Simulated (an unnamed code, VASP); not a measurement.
# SiS2 (1T-SiS2, 1 layer) in two plane-wave programs, part 2 of 2

One calculation is typed for both programs; each brings its own data sets. How far apart do they land? The structure shown is the start of the unnamed-code relaxation below; VASP solves that cell, so the two are compared at the walk's first step.

VASP 6.6.1 and the unnamed code.

So far: The structure; the unnamed code: relaxation, PBE; VASP: single point, PBE, start cell.

## Step 4: Side by side

Known differences besides the potentials themselves: the cutoff is 420 eV in the unnamed code and 400 eV in VASP. Total energies have different zeros and are not compared.

Forces (eV/Å; atoms numbered as in POSCAR):

| atom | unnamed code x, y, z | VASP x, y, z |
| --- | --- | --- |
| S1 | 0.000, 0.000, -6.436 | 0.000, 0.000, -6.404 |
| S2 | 0.000, 0.000, 6.436 | 0.000, 0.000, 6.404 |
| Si3 | 0.000, 0.000, 0.000 | 0.000, 0.000, 0.000 |

The forces differ by 15 meV/Å r.m.s., which is 0.5 % of the r.m.s. force of 3.019 eV/Å (both taken over all components). Where the cell holds vacuum, a pressure given here is an average over it and none of the material.

## Step 5: unnamed code: relaxation, PBE with D3(BJ)

The two programs are compared at the cell with which this relaxation starts, whose forces are those of its first step. This pair takes another cell of the material, with 6 atoms against 3 for the pair before.

The structure compared here is the start of the unnamed-code relaxation; VASP solves that cell, so the two are compared at the walk's first step.

File input.yaml:

```yaml
crystal:
  lattice:
    - [3.3, 0.0, 0.0]
    - [-1.65, 2.8578838325, 0.0]
    - [0.0, 0.0, 23.877708764]
  atoms:
    - { symbol: S, position: [0.6666666667, 0.3333333333, 0.3559805542] }
    - { symbol: Si, position: [0.0, 0.0, 0.3934392233] }
    - { symbol: S, position: [0.3333333333, 0.6666666667, 0.4308978924] }
    - { symbol: S, position: [0.6666666667, 0.3333333333, 0.5691021076] }
    - { symbol: Si, position: [0.0, 0.0, 0.6065607767] }
    - { symbol: S, position: [0.3333333333, 0.6666666667, 0.6440194458] }
kpoints:
  mp_grid: { grid: [12, 12, 1] }
hamiltonian:
  xc: pbe
  dispersion: d3bj
scf:
  occupations: { method: fermi_dirac, width: 0.05 }
  convergence: { dr2_threshold: 1.0e-08 }
efield:
  axis: 3
  dipole_correction: true
  ramp_position: 0.97
  ramp_width: 0.04
relax:
  f_tol: 0.01
  cell: { fix: [c, alpha, beta] }
output:
  write_potential: true
  write_density: true
  volumetric_format: npy
```

Command:

```bash
> dft run input.yaml --threads 4 --pin off --max-ram 8192MiB --backend cpu --events-out ev --progress --plain --runs-dir out
```

Numbers of over 12 decimals in the logs are rounded to 6 here.

The program printed:

```text
[...]
Crystal: 6 atoms, lattice volume = 225.191 Å³
Basis set: ecut = 420 eV, 4519 PW (Γ), exchange–correlation on 48×48×320 points (8 copies of the dense FFT grid, shifted against one another)
[...]
atoms:
    - { symbol: S, position: [0.666667, 0.333333, 0.323694] }
    - { symbol: Si, position: [-7.627069291257914e-18, 0, 0.379198] }
    - { symbol: S, position: [0.333333, 0.666667, 0.434611] }
    - { symbol: S, position: [0.666667, 0.333333, 0.565389] }
    - { symbol: Si, position: [7.627012939091283e-18, 0, 0.620802] }
    - { symbol: S, position: [0.333333, 0.666667, 0.676306] }
[key lines of the parts left out:]
SCF converged after 4 iterations
Free energy (F): -4884.919786 eV
Fermi energy:    0.498399 eV
Dipole field:    D = 0.000001 V/Å  (p = 0.000002 e·Å, saw-weighted, corrected)
Work function:   Φ+ = 5.6795 eV   Φ− = 5.6796 eV
P = ⅓ Tr σ = -0.0062 GPa (-0.062 kbar)
```

Wall time 18 s (4 threads of Arm Neoverse V2, shared host); peak memory 0.46 GiB.

## Step 6: VASP: single point, PBE with D3(BJ), start cell, pair 2

The same cell, functional, mesh and smearing now go to VASP, with its own data sets.

File INCAR:

```
SYSTEM = SiS2
PREC = Accurate
ENCUT = 400
EDIFF = 1E-06
NELM = 120
ISMEAR = -1
SIGMA = 0.05
LREAL = .FALSE.
ALGO = Normal
GGA = PE
IVDW = 12
NBANDS = 22
LORBIT = 11
LWAVE = .FALSE.
LCHARG = .FALSE.
ISIF = 2
LDIPOL = .TRUE.
IDIPOL = 3
DIPOL = 0.5 0.5 0.5
LVHAR = .TRUE.
LASPH = .TRUE.
GGA_COMPAT = .FALSE.
EFERMI = MIDGAP
NELMDL = -8
KPAR = 2
```

File POSCAR:

```
SiS2
1.0
    3.3000000000      0.0000000000      0.0000000000
   -1.6500000000      2.8578840000      0.0000000000
    0.0000000000      0.0000000000     23.8777090000
S Si
4 2
Direct
    0.6666666667      0.3333333333      0.3559805507
    0.3333333333      0.6666666667      0.4308978722
    0.6666666667      0.3333333333      0.5691020860
    0.3333333333      0.6666666667      0.6440194493
    0.0000000000      0.0000000000      0.3934392114
    0.0000000000      0.0000000000      0.6065607886
```

File KPOINTS:

```
Automatic mesh
0
Gamma
12 12 1
0 0 0
```

PAW data sets: S and Si (PBE family, release 64).

Command:

```bash
> mpirun -np 2 vasp_std
```

The program printed:

```text
[banner, memory and clock lines left out]
running    2 mpi-ranks, on    1 nodes
[...]
LDA part: xc-table for (Slater+PW92), standard interpolation
 POSCAR, INCAR and KPOINTS ok, starting setup
[...]
entering main loop
       N       E                     dE             d eps       ncg     rms          rms(c)
DAV:   1     0.239534980276E+03    0.23953E+03   -0.10898E+04   844   0.942E+02
DAV:   2    -0.415386698874E-01   -0.23958E+03   -0.22991E+03  1254   0.217E+02
DAV:   3    -0.251906736211E+02   -0.25149E+02   -0.24659E+02  1118   0.787E+01
DAV:   4    -0.259638466784E+02   -0.77317E+00   -0.77079E+00  1210   0.150E+01
[...]
DAV:  28    -0.248066548175E+02    0.10584E-04   -0.98600E-06  1076   0.166E-02    0.180E-01
DAV:  29    -0.248066420817E+02    0.12736E-04   -0.41614E-06  1028   0.119E-02    0.148E-01
DAV:  30    -0.248066430465E+02   -0.96478E-06   -0.83357E-07   736   0.602E-03
   1 F= -.26734010E+02 E0= -.26734007E+02  d E =-.609778E-05
```

From OUTCAR (step 6):

```text
 Edisp (eV)   -1.92737

  Total      25.07053    25.07053    22.20473    -0.00000     0.00000     0.00000
  in kB     178.37043   178.37045   157.98102    -0.00000     0.00000     0.00000
  external pressure =      171.57 kB  Pullay stress =        0.00 kB

 POSITION                                       TOTAL-FORCE (eV/Angst)
 -----------------------------------------------------------------------------------
      1.65000      0.95263      8.50000         0.000000     -0.000000     -6.308312
     -0.00000      1.90526     10.28885         0.000000      0.000000      6.318727
      1.65000      0.95263     13.58885        -0.000000     -0.000000     -6.318727
     -0.00000      1.90526     15.37771        -0.000000      0.000000      6.308312
      0.00000      0.00000      9.39443         0.000000      0.000000      0.051659
      0.00000      0.00000     14.48328        -0.000000      0.000000     -0.051659
 -----------------------------------------------------------------------------------
    total drift:                                0.000000     -0.000000      0.001007

  FREE ENERGIE OF THE ION-ELECTRON SYSTEM (eV)
  ---------------------------------------------------
  free  energy   TOTEN  =       -26.7340103309 eV

  energy  without entropy=      -26.7340042331  energy(sigma->0) =      -26.73400728

[... 3 further parts left out ...]
[key lines of the parts left out:]
E-fermi :   0.6692
```

## Step 7: Comparison

Forces (eV/Å; atoms numbered as in POSCAR):

| atom | unnamed code x, y, z | VASP x, y, z |
| --- | --- | --- |
| S1 | 0.000, 0.000, -6.341 | 0.000, 0.000, -6.308 |
| S2 | 0.000, 0.000, 6.348 | 0.000, 0.000, 6.319 |
| S3 | 0.000, 0.000, -6.348 | 0.000, 0.000, -6.319 |
| S4 | 0.000, 0.000, 6.341 | 0.000, 0.000, 6.308 |
| Si5 | 0.000, 0.000, 0.051 | 0.000, 0.000, 0.052 |
| Si6 | 0.000, 0.000, -0.051 | 0.000, 0.000, -0.052 |

The forces differ by 15 meV/Å r.m.s., which is 0.5 % of the r.m.s. force of 2.976 eV/Å (both taken over all components). VASP's last cycles still show a density residual of 1e-02, so its state may not be settled. Where the cell holds vacuum, a pressure given here is an average over it and none of the material.

## Step 8: unnamed code: relaxation, PBE with D3(BJ)

The two programs are compared at the cell with which this relaxation starts, whose forces are those of its first step. This pair takes another cell of the material, with 9 atoms against 6 for the pair before.

The structure compared here is the start of the unnamed-code relaxation; VASP solves that cell, so the two are compared at the walk's first step.

input.yaml, the sections that differ from step 5:

```yaml
crystal:
  lattice:
    - [3.3, 0.0, 0.0]
    - [-1.65, 2.8578838325, 0.0]
    - [0.0, 0.0, 28.966563146]
  atoms:
    - { symbol: S, position: [0.6666666667, 0.3333333333, 0.2934417852] }
    - { symbol: Si, position: [0.0, 0.0, 0.3243197042] }
    - { symbol: S, position: [0.3333333333, 0.6666666667, 0.3551976232] }
    - { symbol: S, position: [0.6666666667, 0.3333333333, 0.469122081] }
    - { symbol: Si, position: [0.0, 0.0, 0.5] }
    - { symbol: S, position: [0.3333333333, 0.6666666667, 0.530877919] }
    - { symbol: S, position: [0.6666666667, 0.3333333333, 0.6448023768] }
    - { symbol: Si, position: [0.0, 0.0, 0.6756802958] }
    - { symbol: S, position: [0.3333333333, 0.6666666667, 0.7065582148] }
# kpoints, hamiltonian, scf, efield, relax, output: as in step 5
```

Command:

```bash
> dft run input.yaml --threads 4 --pin off --max-ram 8192MiB --backend cpu --events-out ev --progress --plain --runs-dir out
```

The program printed:

```text
[...]
Crystal: 9 atoms, lattice volume = 273.184 Å³
Basis set: ecut = 420 eV, 5425 PW (Γ), exchange–correlation on 48×48×400 points (8 copies of the dense FFT grid, shifted against one another)
[...]
- { symbol: S, position: [0.666667, 0.333333, 0.454335] }
    - { symbol: Si, position: [0, 0, 0.500006] }
    - { symbol: S, position: [0.333333, 0.666667, 0.545677] }
    - { symbol: S, position: [0.666667, 0.333333, 0.653223] }
    - { symbol: Si, position: [1.9444988027225732e-17, 8.711713891676588e-18, 0.698906] }
    - { symbol: S, position: [0.333333, 0.666667, 0.744660] }
[key lines of the parts left out:]
SCF converged after 3 iterations
Free energy (F): -7327.485199 eV
Fermi energy:    1.964131 eV
Dipole field:    D = -0.000006 V/Å  (p = -0.000009 e·Å, saw-weighted, corrected)
Work function:   Φ+ = 5.6793 eV   Φ− = 5.6792 eV
P = ⅓ Tr σ = -0.0053 GPa (-0.053 kbar)
```

Elapsed: 40 s, on 4 threads of Arm Neoverse V2, shared host; peak memory 0.59 GiB.

## Step 9: VASP: single point, PBE with D3(BJ), start cell, pair 3

The same cell, functional, mesh and smearing now go to VASP, with its own data sets.

Changes to INCAR since step 6:

```diff
@@ -11,3 +11,3 @@
 IVDW = 12
-NBANDS = 22
+NBANDS = 33
 LORBIT = 11
```

File POSCAR:

```
SiS2
1.0
    3.3000000000      0.0000000000      0.0000000000
   -1.6500000000      2.8578840000      0.0000000000
    0.0000000000      0.0000000000     28.9665630000
S Si
6 3
Direct
    0.6666666667      0.3333333333      0.2934417867
    0.3333333333      0.6666666667      0.3551976118
    0.6666666667      0.3333333333      0.4691220702
    0.3333333333      0.6666666667      0.5308779298
    0.6666666667      0.3333333333      0.6448023882
    0.3333333333      0.6666666667      0.7065582133
    0.0000000000      0.0000000000      0.3243196992
    0.0000000000      0.0000000000      0.5000000173
    0.0000000000      0.0000000000      0.6756803008
```

KPOINTS is that of step 6.

Command:

```bash
> mpirun -np 2 vasp_std
```

The program printed:

```text
[banner, memory and clock lines left out]
running    2 mpi-ranks, on    1 nodes
[...]
LDA part: xc-table for (Slater+PW92), standard interpolation
 POSCAR, INCAR and KPOINTS ok, starting setup
[...]
entering main loop
       N       E                     dE             d eps       ncg     rms          rms(c)
DAV:   1     0.341040112117E+03    0.34104E+03   -0.16866E+04  1254   0.969E+02
DAV:   2    -0.202132216327E+01   -0.34306E+03   -0.32686E+03  1765   0.225E+02
DAV:   3    -0.376960528337E+02   -0.35675E+02   -0.35040E+02  1609   0.787E+01
DAV:   4    -0.389036744362E+02   -0.12076E+01   -0.12031E+01  1748   0.157E+01
[...]
DAV:  28    -0.371882251561E+02   -0.35005E-05   -0.53090E-07  1035   0.328E-03    0.721E-03
DAV:  29    -0.371882277841E+02   -0.26280E-05   -0.20674E-07  1034   0.200E-03    0.109E-02
DAV:  30    -0.371882284942E+02   -0.71008E-06   -0.68945E-08  1011   0.118E-03
   1 F= -.40240094E+02 E0= -.40240062E+02  d E =-.639291E-04
```

From OUTCAR (step 9):

```text
 Edisp (eV)   -3.05187

  Total      37.48707    37.48708    33.05714    -0.00000     0.00000     0.00000
  in kB     219.85514   219.85516   193.87433    -0.00000     0.00000     0.00000
  external pressure =      211.19 kB  Pullay stress =        0.00 kB

 POSITION                                       TOTAL-FORCE (eV/Angst)
 -----------------------------------------------------------------------------------
      1.65000      0.95263      8.50000        -0.000000      0.000000     -6.307785
     -0.00000      1.90526     10.28885         0.000000     -0.000000      6.319469
      1.65000      0.95263     13.58885        -0.000000      0.000000     -6.276036
     -0.00000      1.90526     15.37771         0.000000     -0.000000      6.276036
      1.65000      0.95263     18.67771         0.000000      0.000000     -6.319469
     -0.00000      1.90526     20.46656         0.000000     -0.000000      6.307785
      0.00000      0.00000      9.39443        -0.000000     -0.000000      0.052990
      0.00000      0.00000     14.48328        -0.000000     -0.000000      0.000000
      0.00000      0.00000     19.57214        -0.000000     -0.000000     -0.052990
 -----------------------------------------------------------------------------------
    total drift:                                0.000000     -0.000000     -0.000208

  FREE ENERGIE OF THE ION-ELECTRON SYSTEM (eV)
  ---------------------------------------------------
  free  energy   TOTEN  =       -40.2400941227 eV

  energy  without entropy=      -40.2400301936  energy(sigma->0) =      -40.24006216

[... 3 further parts left out ...]
[key lines of the parts left out:]
E-fermi :   1.9561
```

## Step 10: Comparison

Forces (eV/Å; atoms numbered as in POSCAR):

| atom | unnamed code x, y, z | VASP x, y, z |
| --- | --- | --- |
| S1 | 0.000, 0.000, -6.340 | 0.000, 0.000, -6.308 |
| S2 | 0.000, 0.000, 6.351 | 0.000, 0.000, 6.319 |
| S3 | 0.000, 0.000, -6.307 | 0.000, 0.000, -6.276 |
| S4 | 0.000, 0.000, 6.307 | 0.000, 0.000, 6.276 |
| S5 | 0.000, 0.000, -6.351 | 0.000, 0.000, -6.319 |
| S6 | 0.000, 0.000, 6.340 | 0.000, 0.000, 6.308 |
| Si7 | 0.000, 0.000, 0.053 | 0.000, 0.000, 0.053 |
| Si8 | 0.000, 0.000, 0.000 | 0.000, 0.000, 0.000 |
| Si9 | 0.000, 0.000, -0.053 | 0.000, 0.000, -0.053 |

The forces differ by 15 meV/Å r.m.s., which is 0.5 % of the r.m.s. force of 2.970 eV/Å (both taken over all components). Where the cell holds vacuum, a pressure given here is an average over it and none of the material.

## Step 11: Summary of results

```
r.m.s. force difference (single point, PBE, start cell)                     : 0.50 % of the r.m.s. force
r.m.s. force difference (single point, PBE with D3(BJ), start cell, pair 2) : 0.49 % of the r.m.s. force
r.m.s. force difference (single point, PBE with D3(BJ), start cell, pair 3) : 0.50 % of the r.m.s. force
```

What this shows: The r.m.s. force difference is 0.50 % of the r.m.s. force (single point, PBE with D3(BJ), start cell, pair 3), within the 3 % picked in this series as the mark of a large difference. 3 further pairs of this series are not shown here. Such differences can come from data sets, numerical settings and the points named under the comparisons, not from the functional's error against experiment.

[Lines on the potential files, build, host, timing and source positions are cut from VASP's logs without a mark.]

[Logs are printed without paths, hosts, clocks, repeated set-up lines and the standing remarks that a program may print on its own settings, such as how far it seeks lower states.]

[Hosts, paths, dates, database ids (printed as entryN), source tags and the programs' standing remarks are cut or masked in the printed files.]

[VASP runs that did not converge can be left out without a line of their own.]
